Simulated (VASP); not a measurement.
The cell holds one Bi$_{2}$Se$_{3}$ (tetradymite) monolayer, with vacuum along c. Ionisation potential and electron affinity count from the cell's own band edges, surface states included.

Data:

```yaml
crystal:
  lattice:
    - [4.13124, 0.00000, 0.00000]
    - [-2.06562, 3.57776, 0.00000]
    - [0.00000, 0.00000, 23.04642]
  atoms:
    - { symbol: Bi, position: [0.33333, 0.66667, 0.41631] }
    - { symbol: Bi, position: [0.00000, 0.00000, 0.58369] }
    - { symbol: Se, position: [0.00000, 0.00000, 0.34786] }
    - { symbol: Se, position: [0.66667, 0.33333, 0.50000] }
    - { symbol: Se, position: [0.33333, 0.66667, 0.65214] }
```

These are PBE GGA with D3 dispersion (Becke-Johnson damping), VASP's PBE PAW potentials (set 64) (plane waves; VASP 6.6.1) values and carry that method's errors. Run with 400 eV cut-off, 12×12×1 Γ-centred mesh, Gaussian smearing of 0.050 eV, potentials Bi_d Se.

Predict its energy to cut it from the bulk, per area, ionisation potential, electron affinity.

```json
{
 "energy_to_cut_it_from_the_bulk_per_area": "24.8 meV/Å²",
 "ionisation_potential": "5.95 eV",
 "electron_affinity": "5.04 eV"
}
```

The cell is a sheet with vacuum, built from Bi2Se3 (tetradymite).
